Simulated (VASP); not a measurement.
Calculation: HSE06 screened hybrid, VASP's PBE PAW potentials (set 64) (plane waves; VASP 6.6.1).

A VASP calculation is set up with these files.

POSCAR:
```
O47Si24
1.0
 10.0113141642   0.0000000000   0.0000000000
 -5.0056570820   8.6700526472   0.0000000000
  0.0000000000   0.0000000000  10.9995283526
Si O
24 47
Direct
  0.2619973300   0.2605400904   0.9980099623
  0.2383663176   0.0036576138   0.1732757225
  0.9996264157   0.2353794598   0.3364597467
  0.2796424866   0.2512302369   0.4945045191
  0.2313634985   0.9971736688   0.6688187930
  0.0051025602   0.2392835603   0.8246310080
  0.2645552462   0.7660587088   0.0077665465
  0.2385239899   0.4987581924   0.1691541142
  0.9956344785   0.7322305020   0.3296007792
  0.2610871404   0.7612583102   0.4971831613
  0.2503831944   0.4945775412   0.6561476490
  0.9976762567   0.7391143864   0.8408576982
  0.7695557254   0.2674430349   0.9956206094
  0.7439146656   0.0052371743   0.1664115859
  0.4762571443   0.2682473992   0.3416691486
  0.7500060668   0.2651674684   0.5004233446
  0.7345082134   0.0005978708   0.6634182801
  0.4988717993   0.2332159934   0.8329046110
  0.7584752655   0.7608560867   0.0005850672
  0.7358645634   0.4927019185   0.1605930241
  0.5019761155   0.7429587272   0.3331381710
  0.7607870625   0.7586866712   0.5007489986
  0.7435143822   0.4991067759   0.6721685637
  0.4980454707   0.7372137993   0.8328578467
  0.1270753863   0.2107349189   0.4056641443
  0.2896018887   0.4180958972   0.0639852122
  0.0806520111   0.3728613280   0.2351115156
  0.2020450589   0.1219085963   0.0966976741
  0.3560080883   0.0897923178   0.2836907021
  0.1303468802   0.2073090928   0.8927305741
  0.3154520419   0.4199794422   0.5589533700
  0.0879557190   0.3686797514   0.7194411310
  0.1945810548   0.1234884539   0.6112277977
  0.4229279173   0.2950900537   0.9339080400
  0.3665475353   0.0725162270   0.7732672146
  0.1253780053   0.7035378337   0.3946786441
  0.3052219740   0.9256515820   0.0766082498
  0.0738598892   0.8647055016   0.2251924729
  0.2076945420   0.6280913623   0.1069023157
  0.4232884144   0.8035116722   0.4315520255
  0.3757764180   0.5839217698   0.2685911599
  0.1273187435   0.7144073907   0.9084134346
  0.2844344320   0.9138287785   0.5672572145
  0.0731468581   0.8638110771   0.7320754227
  0.2157319433   0.6214816984   0.5931208447
  0.4176564312   0.7901563572   0.9366356961
  0.3747340120   0.5784793780   0.7663055725
  0.6050937034   0.2362332998   0.4182154456
  0.8064074959   0.4319023352   0.0528437195
  0.5783698511   0.3506518867   0.2100619911
  0.7235134860   0.1407668401   0.1039188378
  0.8968994838   0.2788206231   0.4255453249
  0.8819281639   0.0750767445   0.2659865153
  0.6271039036   0.2024731769   0.8986000084
  0.8140899433   0.4272728197   0.5761466613
  0.5804961646   0.3631843164   0.7266447674
  0.6972931574   0.1243445946   0.5995514132
  0.9253667549   0.2965603245   0.9257450470
  0.8722292223   0.0807733322   0.7633329857
  0.6240696832   0.7053051652   0.4001993900
  0.7860084935   0.9204958210   0.0601978317
  0.5847477332   0.8796602680   0.2322924617
  0.7065086104   0.6264606911   0.1020099709
  0.9173456290   0.7883267279   0.4332892493
  0.8657828722   0.5718201862   0.2680528812
  0.6255394064   0.7046739165   0.8965007271
  0.7880248995   0.9177678633   0.5626953047
  0.5780090251   0.8740357313   0.7319844776
  0.7136712577   0.6271675694   0.6054307988
  0.9218183083   0.8018611295   0.9393691176
  0.8648581174   0.5761509657   0.7842446927
```

File KPOINTS:
```
Automatic mesh
0
Gamma
1 1 1
0 0 0
```

### INCAR
```
! general
SYSTEM  =O47Si24
PREC    =Normal
ENCUT   =400
LREAL   =Auto
LASPH   =.TRUE.
ISYM    =0
NELECT  =379.0

! electronic loop
EDIFF   =1E-5
NELM    =50
NELMIN  =4
ALGO    =Normal

! smearing
ISMEAR  =0
SIGMA   =0.05

! functional
GGA     =PE
LHFCALC =.TRUE.
AEXX    =0.25
HFSCREEN=0.2
PRECFOCK=Fast

! spin
ISPIN   =2
NUPDOWN =1

! ions
ISIF    =0

! output
LWAVE   =.FALSE.
LCHARG  =.FALSE.
LORBIT  =10
```

POTCAR, in this order: Si O (PBE.64 set). Program: vasp_gam. Read from the step before: WAVECAR. The INCAR's line for the spin-polarised start is left out here.

What VASP printed:

OSZICAR:
```
       N       E                     dE             d eps       ncg     rms          rms(c)
DAV:   1    -0.683229992139E+03   -0.68323E+03   -0.11885E+01  1000   0.876E+00    0.151E+01
DAV:   2    -0.683321501708E+03   -0.91510E-01   -0.44049E-01  1048   0.144E+00    0.110E+01
DAV:   3    -0.683284270080E+03    0.37232E-01   -0.46687E-02  1064   0.448E-01    0.659E+00
DAV:   4    -0.683276655699E+03    0.76144E-02   -0.14820E-02  1048   0.226E-01    0.375E+00
DAV:   5    -0.683274330327E+03    0.23254E-02   -0.16822E-03  1072   0.994E-02    0.211E+00
DAV:   6    -0.683273532710E+03    0.79762E-03   -0.49022E-04  1064   0.638E-02    0.120E+00
DAV:   7    -0.683273302375E+03    0.23033E-03   -0.13510E-04  1072   0.367E-02    0.682E-01
DAV:   8    -0.683273233480E+03    0.68895E-04   -0.41853E-05   848   0.210E-02    0.388E-01
DAV:   9    -0.683273215687E+03    0.17792E-04   -0.18328E-05   688   0.135E-02    0.221E-01
DAV:  10    -0.683273212431E+03    0.32561E-05   -0.64299E-06   608   0.768E-03
   1 F= -.68327321E+03 E0= -.68327321E+03  d E =-.323963E-18  mag=     1.0000
```

**OUTCAR**
```
------------------------ aborting loop because EDIFF is reached ----------------------------------------
  volume of cell :      954.74
      direct lattice vectors                 reciprocal lattice vectors
    10.011314164  0.000000000  0.000000000     0.099886986  0.057669777  0.000000000
    -5.005657082  8.670052647  0.000000000     0.000000000  0.115339553  0.000000000
     0.000000000  0.000000000 10.999528353     0.000000000  0.000000000  0.090912989
 POSITION                                       TOTAL-FORCE (eV/Angst)
 -----------------------------------------------------------------------------------
      1.31876      2.25890     10.97764        -0.038366     -0.025546     -0.037521
      2.36805      0.03171      1.90595         0.000289      0.016960      0.000037
      8.82935      2.04075      3.70090        -0.046712     -0.049217      0.021783
      1.54202      2.17818      5.43932        -0.500340     -0.005479      0.218089
     -2.67526      8.64555      7.35669         0.017059     -0.082492     -0.024272
     -1.14669      2.07460      9.07055        -0.036817     -0.031954      0.009216
     -1.18608      6.64177      0.08543         0.028972      0.013913     -0.088077
     -0.10867      4.32426      1.86062        -0.043367     -0.009153     -0.034051
      6.30231      6.34848      3.62545        -0.012724      0.061673      0.069958
     -1.19677      6.60015      5.46878        -0.005180      0.010465      0.035391
      0.03098      4.28801      7.21731        -0.141905      0.009355      0.157398
      6.28830      6.40816      9.24904         0.055302     -0.021858     -0.047339
      6.36554      2.31875     10.95136         0.084152     -0.005140     -0.028691
      7.42135      0.04541      1.83045         0.019865     -0.000341      0.015486
      3.42521      2.32572      3.75820         0.347215     -0.330362     -0.105598
      6.18121      2.29902      5.50442         0.026087     -0.053636      0.028610
      7.35040      0.00518      7.29729         0.014892      0.056504      0.029179
      3.82696      2.02199      9.16156         0.015224     -0.008734      0.043850
      3.78475      6.59666      0.00644        -0.000006      0.123317      0.007226
      4.90067      4.27175      1.76645        -0.004742     -0.032400     -0.015515
      1.30644      6.44149      3.66436         0.066625      0.053034     -0.004169
      3.81875      6.57785      5.50800        -0.030745      0.086515     -0.030912
      4.94520      4.32728      7.39354         0.002401     -0.023806      0.002323
      1.29585      6.39168      9.16104        -0.015495     -0.006392     -0.042153
      0.21732      1.82708      4.46211        -0.144964      0.232064      0.037048
      0.80645      3.62491      0.70381        -0.152955     -0.210973      0.208127
     -1.05898      3.23273      2.58612         0.323420     -0.029281      0.092454
      1.41250      1.05695      1.06363         0.373198      0.055597     -0.047279
      3.11464      0.77850      3.12046        -0.199013      0.104567     -0.344921
      0.26723      1.79738      9.81962        -0.104662      0.292346      0.218259
      1.05582      3.64124      6.14822        -0.148648     -0.302125      0.154297
     -0.96493      3.19647      7.91351         0.304909     -0.045879      0.163596
      1.32987      1.07065      6.72322         0.370484     -0.045574     -0.060674
      2.75694      2.55845     10.27255        -0.112513     -0.335066     -0.171243
      3.30663      0.62872      8.50557        -0.162175      0.274457     -0.196555
     -2.26647      6.09971      4.34128        -0.116438      0.321855      0.182473
     -1.57782      8.02545      0.84265        -0.226671     -0.250654      0.072328
     -3.58898      7.49704      2.47701         0.281809     -0.023204      0.247051
     -1.06471      5.44559      1.17588         0.300067     -0.008715     -0.166326
      0.21557      6.96649      4.74687        -0.151746     -0.388920     -0.101559
      0.83910      5.06263      2.95438        -0.193024      0.178359     -0.193641
     -2.30145      6.19395      9.99212        -0.089130      0.240435      0.042858
     -1.72675      7.92294      6.23956        -0.178589     -0.233897      0.139889
     -3.59165      7.48929      8.05248         0.308541      0.008456      0.173353
     -0.95116      5.38828      6.52405         0.233557      0.107663     -0.200690
      0.22604      6.85070     10.30255        -0.019431     -0.256869     -0.135461
      0.85591      5.01545      8.42900        -0.141504      0.249972     -0.132895
      4.87528      2.04816      4.60017         0.076322      0.217306      0.129454
      5.91124      3.74462      0.58126        -0.268703     -0.237956      0.228204
      4.03500      3.04017      2.31058         0.282337      0.313623      0.110160
      6.53869      1.22046      1.14306         0.236972     -0.032056     -0.177634
      7.58346      2.41739      4.68080        -0.101105     -0.147385     -0.085258
      8.45345      0.65092      2.92573        -0.265435      0.306863     -0.109216
      5.26462      1.75545      9.88418        -0.183629      0.347933      0.101142
      6.01133      3.70448      6.33734        -0.364636     -0.310492      0.061365
      3.99355      3.14883      7.99275         0.228366      0.036506      0.234285
      6.35839      1.07807      6.59478         0.306486      0.130620     -0.206456
      7.77966      2.57119     10.18276        -0.152736     -0.253195     -0.107421
      8.32784      0.70031      8.39630        -0.199924      0.189965     -0.116951
      2.71724      6.11503      4.40200        -0.039295      0.288797      0.138682
      3.26129      7.98075      0.66215        -0.095113     -0.296593      0.144252
      1.45082      7.62670      2.55511         0.297133     -0.101511      0.108106
      3.93723      5.43145      1.12206         0.271857      0.047482     -0.151269
      5.23774      6.83483      4.76598        -0.053560     -0.261981     -0.205174
      5.80529      4.95771      2.94846        -0.140805      0.319560     -0.119631
      2.73512      6.10956      9.86109        -0.080532      0.282855      0.169603
      3.29513      7.95710      6.18938        -0.120115     -0.295660      0.136084
      1.41151      7.57794      8.05148         0.274375     -0.138825      0.154481
      4.00540      5.43758      6.65945         0.181922      0.008993     -0.199851
      5.21477      6.95218     10.33262        -0.140414     -0.381295     -0.136593
      5.77435      4.99526      8.62632        -0.105972      0.286603     -0.261100
 -----------------------------------------------------------------------------------
    total drift:                                0.018728     -0.018756     -0.027102
  FREE ENERGIE OF THE ION-ELECTRON SYSTEM (eV)
  ---------------------------------------------------
  free  energy   TOTEN  =      -683.2732124314 eV

  energy  without entropy=     -683.2732124314  energy(sigma->0) =     -683.27321243

  exchange ACFDT corr.  =         0.00000000  see jH, gK, PRB 81, 115126

 total charge

# of ion       s       p       d       tot
------------------------------------------
    1        0.642   0.981   0.000   1.623
    2        0.645   0.978   0.000   1.623
    3        0.642   0.982   0.000   1.624
    4        0.719   0.846   0.000   1.566
    5        0.647   0.983   0.000   1.630
    6        0.644   0.987   0.000   1.632
    7        0.644   0.986   0.000   1.630
    8        0.644   0.986   0.000   1.630
    9        0.643   0.980   0.000   1.623
   10        0.643   0.984   0.000   1.626
   11        0.645   0.982   0.000   1.627
   12        0.649   0.999   0.000   1.648
   13        0.644   0.981   0.000   1.625
   14        0.647   0.995   0.000   1.642
   15        0.707   0.828   0.000   1.535
   16        0.639   0.973   0.000   1.612
   17        0.644   0.986   0.000   1.630
...
```
(Selected blocks of OUTCAR.)

This is a single-point run at fixed positions: the electronic loop converged, but forces of up to 0.55 eV/Å remain, so the atoms aren't relaxed at this level.  The cell is charged, with a uniform compensating background. The supercell is sampled at Γ alone, which is coarse: total energies, pressure and levels can be off, energies of defects by several tenths of an eV. The run has a spin-polarised start.

The cell is a supercell of α-quartz (SiO2) with one oxygen atom removed: vac_O3, charge -1. The cell's shape comes from a PBE relaxation.
